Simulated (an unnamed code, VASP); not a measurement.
# Al (100): VASP beside the unnamed code

Wanted: the spread between two codes on one cell, functional and k mesh. Of the first pair: The structure shown is the start of the unnamed-code relaxation below; VASP solves that cell, so the two are compared at the walk's first step.

Calculated with the unnamed code; plane waves, with VASP 6.6.1 beside it; r2SCAN.

## 1. Set-up

The cell holds 4 atoms: 4 Al. Cell: a = 2.864 Å, b = 2.864 Å, c = 24.075 Å, α = 90.0°, β = 90.0°, γ = 90.0°. Vacuum lies along c.

## 2. The unnamed code: relaxation, r2SCAN

The unnamed code runs on its default PAW (the set named soft_2) files.

The two programs are compared at the cell with which this relaxation starts, whose forces are those of its first step.

input.yaml reads:

```yaml
crystal:
  lattice:
    - [2.8637824638, 0.0, 0.0]
    - [0.0, 2.8637824638, 0.0]
    - [0.0, 0.0, 24.075]
  atoms:
    - { symbol: Al, position: [0.5, 0.5, 0.3738317757] }
    - { symbol: Al, position: [0.0, 0.0, 0.4579439252] }
    - { symbol: Al, position: [0.5, 0.5, 0.5420560748] }
    - { symbol: Al, position: [0.0, 0.0, 0.6261682243] }
kpoints:
  mp_grid: { grid: [10, 10, 1] }
hamiltonian:
  xc: r2scan
scf:
  occupations: { method: fermi_dirac, width: 0.1 }
  convergence: { dr2_threshold: 1.0e-08 }
efield:
  axis: 3
  dipole_correction: true
  ramp_position: 0.97
  ramp_width: 0.06
relax:
  f_tol: 0.02
  max_steps: 60
  constraints: [{ sites: [0, 1] }]
output:
  write_potential: true
  write_density: true
  volumetric_format: npy
```

On the command line:

```bash
$ dft run input.yaml --threads 4 --pin off --max-ram 12288MiB --backend cpu --events-out ev --progress --plain --runs-dir out
```

Numbers of over 12 decimals in the logs are rounded to 6 here.

Output:

```text
Engine: dft, aarch64-unknown-linux-gnu
Pseudopotentials: kind: paw
Pseudopotential: Al, paw, valence charge 3, recommended cutoff 500 eV (meta_gga), Al.paw
Functional definition: r2SCAN
  parameter k0 = 0.174
  parameter k1 = 0.065
  parameter a1 = 4.9479
  exchange = r2scan_x(k0 = k0, k1 = k1, a1 = a1)
  correlation = r2scan_c
Crystal: 4 atoms, lattice volume = 197.445 Å³
Basis set: ecut = 500 eV, 5031 PW (Γ), exchange–correlation on 96×96×720 points (64 copies of the dense FFT grid, shifted against one another)
Bands: 10, of which v1, the nominal top of the filled ones, is band 6 counted from 1 (5 counted from 0)
Symmetry: 8 space group operations
k-points: 21 of 100
Non-local potential: Al, projectors of the file, l = 0: 2, l = 1: 2, l = 2: 1
PAW form: soft (Blöchl's): semilocal exchange-correlation on the pseudo side does not see the compensation charge
PAW frozen core: Al, regenerated for the run's functional (the file was generated under x = pbe(κ = 0.804, μ = 0.219515), c = pbe(β = 0.066725))
PAW one-centre angular grid: Al, 302 points (default); XC on 160 Gauss nodes
Initial density: superposition of atomic densities (neutral atoms: chi_scale 0, normalization atom), corrected by the library's trained network
Initial wavefunctions: pseudopotential atomic-orbital guess
Functional: x = r2scan, c = r2scan; τ floored in thin density (d = 2e-4 eV/Å³)
SCF iter   1: F=—  HF=-2160.458666 eV  |F-HF|=—  |Δ(HF+E_count)|=         —  Δρ=2.35e-3  dr2=2.20e-2  dr2_τ=1.31e-2  ethr=1.77e-3  p=0.000 e·Å  D=6.02e-15 V/Å  ΔV_dip=-0.00 eV  dr2_dipole=1.29e-8  V_vac-E_F(+/−)=4.16/4.16 eV  ⟨swp⟩=7.8  Hψ=1853  notcnv=0
efield: sawtooth ramp at fractional position 0.9700 (set: `efield.ramp_position`, or a place that a band, a saddle search or an elastic batch's reference lends), width 0.0600; the density the first Hamiltonian is built on has a dipole p = 0.000 e·Å; the dipole correction subtracts the counter field D = 6.02e-15 V/Å, which shifts the + side's vacuum level by -0.00 eV against the − side's; the planar-averaged density in the ramp window peaks in size at 7.4e-6 e/Å³
preconditioner: auto → LDOS  [metal: Δε(μ)=0.109 eV  Ē_g=6.622 eV  σ=0.100 eV  W_gap=0.27  n_scr=12 (ndim 8)  ℏωp=9.2 eV  f_vac=0.539  D(μ)=1.98/eV (n_scr^D=10)  β→1.0]
SCF iter   2: F=—  HF=-2160.482586 eV  |F-HF|=—  |Δ(HF+E_count)|=   2.39e-2  Δρ=6.99e-4  dr2=8.81e-4  dr2_τ=5.09e-6  ethr=1.84e-4  p=0.000 e·Å  D=1.28e-6 V/Å  ΔV_dip=-0.00 eV  dr2_dipole=1.56e-8  V_vac-E_F(+/−)=4.40/4.40 eV  ⟨swp⟩=2.8  Hψ=589  notcnv=0
SCF iter   3: F=—  HF=-2160.483151 eV  |F-HF|=—  |Δ(HF+E_count)|=   5.65e-4  Δρ=1.26e-4  dr2=2.76e-5  dr2_τ=1.60e-7  ethr=7.34e-6  p=0.000 e·Å  D=1.98e-6 V/Å  ΔV_dip=-0.00 eV  dr2_dipole=3.67e-10  V_vac-E_F(+/−)=4.41/4.41 eV  ⟨swp⟩=2.6  Hψ=363  notcnv=0
SCF iter   4: F=—  HF=-2160.483207 eV  |F-HF|=—  |Δ(HF+E_count)|=   5.64e-5  Δρ=3.88e-5  dr2=5.67e-6  dr2_τ=1.73e-8  ethr=2.30e-7  p=0.000 e·Å  D=7.31e-7 V/Å  ΔV_dip=-0.00 eV  dr2_dipole=4.17e-11  V_vac-E_F(+/−)=4.41/4.41 eV  ⟨swp⟩=2.1  Hψ=358  notcnv=0
SCF iter   5: F=—  HF=-2160.483209 eV  |F-HF|=—  |Δ(HF+E_count)|=   2.01e-6  Δρ=1.30e-5  dr2=5.08e-7  dr2_τ=1.41e-9  ethr=4.73e-8  p=0.000 e·Å  D=2.07e-7 V/Å  ΔV_dip=-0.00 eV  dr2_dipole=5.18e-12  V_vac-E_F(+/−)=4.41/4.41 eV  ⟨swp⟩=2.4  Hψ=345  notcnv=0
SCF iter   6: F=—  HF=-2160.483210 eV  |F-HF|=—  |Δ(HF+E_count)|=   5.13e-7  Δρ=2.22e-6  dr2=1.17e-8  dr2_τ=3.74e-11  ethr=4.23e-9  p=0.000 e·Å  D=4.54e-8 V/Å  ΔV_dip=-0.00 eV  dr2_dipole=2.09e-16  V_vac-E_F(+/−)=4.41/4.41 eV  ⟨swp⟩=2.3  Hψ=362  notcnv=0
SCF iter   7: F=-2160.483210 eV  HF=-2160.483210 eV  |F-HF|=4.73e-10  |Δ(HF+E_count)|=   1.98e-8  Δρ=3.96e-7  dr2=3.25e-10  dr2_τ=1.09e-12  ethr=8.33e-11  p=0.000 e·Å  D=1.52e-8 V/Å  ΔV_dip=-0.00 eV  dr2_dipole=1.66e-14  V_vac-E_F(+/−)=4.41/4.41 eV  ⟨swp⟩=9.3  Hψ=1406  notcnv=0
SCF 1 converged in 7 iterations: F = -2160.483210 eV  dr2 = 3.25e-10
  greatest PAW one-centre occupation: 0.469 electrons in one spin orbital (limit 2), on the Al atom at site 3 (counted from 0), in its partial waves of l = 0
relax step   1: F+E_penalty+E_count = -2160.48320969 eV  Δ(F+E_penalty+E_count) = +0.000e0 eV  max|allowed force component| = 1.488e-1 eV/Å  Δτ_max = 0.0000 Å  (7 SCF iters, accepted)
[...]
relax step   2: F+E_penalty+E_count = -2160.48578626 eV  Δ(F+E_penalty+E_count) = -2.577e-3 eV  max|allowed force component| = 6.041e-2 eV/Å  Δτ_max = 0.0723 Å  (7 SCF iters, accepted)
[...]
relax step   3: F+E_penalty+E_count = -2160.48683107 eV  Δ(F+E_penalty+E_count) = -1.045e-3 eV  max|allowed force component| = 1.091e-2 eV/Å  Δτ_max = 0.0308 Å  (6 SCF iters, accepted)
NSCF: frozen V_eff on 21 k-points
the search or the solves at the SCF's close seem to have found levels that the self-consistency loop had missed (the run counts 1). By its estimate they hold under 1e-12 electrons; where the run keeps them, the occupations were computed again with them
iter 1 solved again at ethr=2.15e-11 eV; its pass at ethr=3.10e-3 eV (dr2=2.59e-9 eV) is discarded
SCF iter   1: F=—  HF=-2160.486831 eV  |F-HF|=—  |Δ(HF+E_count)|=         —  Δρ=7.31e-7  dr2=2.60e-9  dr2_τ=1.12e-11  ethr=2.15e-11  p=-0.000 e·Å  D=-2.60e-5 V/Å  ΔV_dip=0.00 eV  dr2_dipole=3.23e-10  V_vac-E_F(+/−)=4.40/4.40 eV  ⟨swp⟩=1.0  Hψ=1996  notcnv=0
efield: sawtooth ramp at fractional position 0.9700 (kept from the solve that this one continues, or follows in the run), width 0.0600; the density the first Hamiltonian is built on has a dipole p = -0.000 e·Å; the dipole correction subtracts the counter field D = -2.60e-5 V/Å, which shifts the + side's vacuum level by +0.00 eV against the − side's; the planar-averaged density in the ramp window peaks in size at 1.0e-7 e/Å³
preconditioner: auto → LDOS  [metal: Δε(μ)=0.096 eV  Ē_g=6.607 eV  σ=0.100 eV  W_gap=0.24  n_scr=12 (ndim 8)  ℏωp=9.2 eV  f_vac=0.535  D(μ)=2.01/eV (n_scr^D=10)  β→1.0]
SCF iter   2: F=-2160.486831 eV  HF=-2160.486831 eV  |F-HF|=1.51e-10  |Δ(HF+E_count)|=   2.92e-9  Δρ=2.78e-7  dr2=5.48e-10  dr2_τ=1.21e-12  ethr=2.15e-11  p=-0.000 e·Å  D=-2.74e-5 V/Å  ΔV_dip=0.00 eV  dr2_dipole=5.72e-12  V_vac-E_F(+/−)=4.40/4.40 eV  ⟨swp⟩=8.5  Hψ=1261  notcnv=0
SCF 4 converged in 2 iterations: F = -2160.486831 eV  dr2 = 5.48e-10
NSCF: frozen V_eff on 21 k-points
the band table was solved once a step of the walk had ended and its energy, with any forces and stress, was formed, with the checks that follow a solve (2141 applications of the Hamiltonian). They found nothing against the state; the energy, forces and stress were not computed again (output.eigenvalues in the input reference)
WARN: The output density's exchange-correlation potential varies sharply where the density is thin. Do not read a vacuum level from v_tot or v_xc, or from such a field of the output density. On a cell that repeats whose density bears no net charge and no dipole along the vacuum's axis use v_es (v_loc + v_h of the components); under efield.dipole_correction with no amplitude use v_es + v_field, which holds any externa [...]
SCF converged after 2 iterations
Free energy (F): -2160.486831 eV
Harris-Foulkes:  -2160.486831 eV  (|F-HF|=1.51e-10)
Internal energy: -2160.421653 eV  (E = F + TS)
E sigma→0 (E₀):  -2160.454242 eV
Entropy (-TS):   -0.065178 eV (-16.295 meV/atom)
Fermi energy:    -0.202598 eV
Dipole field:    D = -0.000024 V/Å  (p = -0.000026 e·Å, saw-weighted, corrected)
Work function:   Φ+ = 4.4049 eV   Φ− = 4.4043 eV
Levels:          The Fermi level and band energies are counted from a zero that moves with the ramp; work functions are not
--- Per-component energies (eV) ---
  E_band       = -54.145422
  E_kinetic    = 86.270632
  E_local      = -2739.636628  (includes V_loc(G=0)·N_el)
  E_nonlocal   = 38.923498
  E_hartree    = 1344.233772
  E_xc         = -143.299035
  E_vxc        = -119.709090  (∫ρ·V_xc dr)
  E_paw        = -1892.043983  (= ΣΔE_a)
  E_vpaw       = -13.292018  (= ΣTr[D̂ρ^β])
  E_aug_tail   = -0.000003  (compensation charges beyond the density's cutoff)
  E_vtau       = 4.830165  (kinetic-family band-sum trace: ∫τ·v_τ [+ j·A + Jᵃ·Aᵃ] dr)
  E_efield     = 0.000000  (sawtooth field / dipole correction)
  E_vefield    = 0.000006  (∫n·V_field dr)
  E_ewald      = 1145.370527
  E_core_change = -0.240432  (= ΣΔE_core)
  E_smearing   = -0.065178  (= −TS)
  E_closure    = -0.000000  (closes the sum)
  Σ components = -2160.486831   (vs F -2160.486831, Δ=0.00e0)
--- Forces (eV/Å), atoms counted from 1 ---
  atom   1  Al    -0.00000000     0.00000000     0.01151385
  atom   2  Al    -0.00000000     0.00000000    -0.02181031
  atom   3  Al     0.00000000     0.00000000     0.01090130
  atom   4  Al     0.00000000     0.00000000    -0.00060783
  max |Σ_I F_I| component: 2.99e-6 eV/Å
--- Band table (eV; the first three rows and the last of 21) ---
  k-point 0: bands = ["-11.4686", "-10.0337", "-7.7259", "-4.7525", "-2.3467", "1.3454", "3.5808", "4.4288", "4.5147", "5.7753"]
  k-point 1: bands = ["-11.2773", "-9.8438", "-7.5377", "-4.5652", "-2.1670", "1.5047", "3.2300", "3.7486", "4.4931", "4.6141"]
  k-point 2: bands = ["-10.7050", "-9.2756", "-6.9745", "-4.0068", "-1.6303", "0.2693", "1.6422", "2.1264", "3.9001", "4.3298"]
  k-point 20: bands = ["-2.8607", "-2.8607", "-1.5417", "-1.5417", "-1.3448", "-1.3409", "0.1724", "0.1764", "0.6552", "0.6552"]
--- Relaxed structure (3 steps of the walk, 3 accepted, 0 SCFs on fresh bases) ---
  F+E_penalty+E_count = -2160.48683107 eV   max|allowed force component| = 1.091e-2 eV/Å
  atoms:
    - { symbol: Al, position: [0.5, 0.5, 0.373832] }
    - { symbol: Al, position: [0.0, 0.0, 0.457944] }
    - { symbol: Al, position: [0.5, 0.5, 0.543889] }
    - { symbol: Al, position: [0, 0.0, 0.627865] }
```

Wall time 15 s (4 threads of Arm Neoverse V1, shared host); peak memory 0.79 GiB.

The column dr2 measures how far the density is from self-consistency, as an energy; F and HF (Harris–Foulkes) agree once it is small.

## 3. VASP: single point, r2SCAN, start cell, pair 1

The same cell, functional, mesh and smearing now go to VASP, with its own data sets.

Lines of VASP's logs that name or quote its potential files are left out.

INCAR reads:

```
SYSTEM = Al
PREC = Accurate
ENCUT = 440
EDIFF = 1E-06
NELM = 120
ISMEAR = -1
SIGMA = 0.1
LREAL = .FALSE.
ALGO = Normal
METAGGA = R2SCAN
LASPH = .TRUE.
NBANDS = 12
LORBIT = 11
LWAVE = .FALSE.
LCHARG = .FALSE.
ISIF = 2
LDIPOL = .TRUE.
IDIPOL = 3
DIPOL = 0.5 0.5 0.5
LVHAR = .TRUE.
GGA_COMPAT = .FALSE.
NELMDL = -8
LMIXTAU = .TRUE.
```

POSCAR reads:

```
Al
1.0
    2.8637824638      0.0000000000      0.0000000000
    0.0000000000      2.8637824638      0.0000000000
    0.0000000000      0.0000000000     24.0750000000
Al
4
Direct
    0.4999999190      0.4999999190      0.3738317757
    0.9999999190      0.9999999190      0.4579439252
    0.4999999190      0.4999999190      0.5420560748
    0.9999999190      0.9999999190      0.6261682243
```

KPOINTS reads:

```
Automatic mesh
0
Gamma
10 10 1
0 0 0
```

PAW data sets: Al (PBE family, release 64).

On the command line:

```bash
$ mpirun -np 1 vasp_std
```

Output:

```text
[banner, memory and clock lines left out]
running    1 mpi-ranks, on    1 nodes
 distrk:  each k-point on    1 cores,    1 groups
 distr:  one band on    1 cores,    1 groups

 POSCAR found type information on POSCAR Al
 POSCAR found :  1 types and       4 ions
|                                                                             |
|               ----> ADVICE to this user running VASP <----                  |
|                                                                             |
|     You enforced a specific xc type in the INCAR file but a different       |
|     [... a line on the potential file left out ...]
|     I HOPE YOU KNOW WHAT YOU ARE DOING!                                     |
|                                                                             |

 LDA part: xc-table for (None), standard interpolation
 POSCAR, INCAR and KPOINTS ok, starting setup
 FFT: planning ... GRIDC
 FFT: planning ... GRID_SOFT
 FFT: planning ... GRID
 WAVECAR not read
 entering main loop
       N       E                     dE             d eps       ncg     rms          rms(c)
DAV:   1     0.151331266759E+02    0.15133E+02   -0.34818E+03   504   0.610E+02
DAV:   2    -0.253866963782E+02   -0.40520E+02   -0.37862E+02   764   0.101E+02
DAV:   3    -0.271256761826E+02   -0.17390E+01   -0.16725E+01   660   0.205E+01
DAV:   4    -0.271743862482E+02   -0.48710E-01   -0.48657E-01   708   0.458E+00
DAV:   5    -0.271780815008E+02   -0.36953E-02   -0.36951E-02   848   0.117E+00
DAV:   6    -0.271781799363E+02   -0.98436E-04   -0.98435E-04   808   0.160E-01
DAV:   7    -0.271781837238E+02   -0.37875E-05   -0.37875E-05   868   0.273E-02
DAV:   8    -0.271781838272E+02   -0.10339E-06   -0.10336E-06   576   0.404E-03    0.582E+00
DAV:   9    -0.267025797453E+02    0.47560E+00   -0.15566E+00   540   0.494E+00    0.348E+00
DAV:  10    -0.263283252686E+02    0.37425E+00   -0.28489E-01   592   0.279E+00    0.151E+00
DAV:  11    -0.262485967890E+02    0.79728E-01   -0.59805E-02   600   0.137E+00    0.217E-01
DAV:  12    -0.261825884696E+02    0.66008E-01   -0.82850E-03   608   0.559E-01    0.181E-01
DAV:  13    -0.260898747359E+02    0.92714E-01   -0.43433E-03   560   0.380E-01    0.705E-02
DAV:  14    -0.260188396938E+02    0.71035E-01   -0.99849E-03   608   0.702E-01    0.690E-02
[...]
DAV:  36    -0.257801799744E+02   -0.13103E-04   -0.10159E-06   520   0.101E-02    0.264E-03
DAV:  37    -0.257800891796E+02    0.90795E-04   -0.86143E-06   512   0.279E-02    0.260E-03
DAV:  38    -0.257801655291E+02   -0.76349E-04   -0.61950E-06   512   0.222E-02    0.211E-03
DAV:  39    -0.257801725397E+02   -0.70106E-05   -0.56112E-07   484   0.788E-03    0.121E-03
DAV:  40    -0.257801999618E+02   -0.27422E-04   -0.31790E-06   504   0.138E-02    0.490E-04
DAV:  41    -0.257802096871E+02   -0.97254E-05   -0.72830E-07   512   0.770E-03    0.213E-04
DAV:  42    -0.257802118503E+02   -0.21631E-05   -0.63106E-07   480   0.730E-03    0.187E-04
DAV:  43    -0.257802119018E+02   -0.51562E-07   -0.82361E-08   376   0.293E-03
   1 F= -.25780212E+02 E0= -.25746945E+02  d E =-.665347E-01
```

[end of part 1 of 2]

[Lines on the potential files, build, host, timing and source positions are cut from VASP's logs without a mark.]

[Logs are printed without paths, hosts, clocks, repeated set-up lines and the standing remarks that a program may print on its own settings, such as how far it seeks lower states.]

[Hosts, paths, dates, database ids (printed as entryN), source tags and the programs' standing remarks are cut or masked in the printed files.]

[VASP runs that did not converge can be left out without a line of their own.]
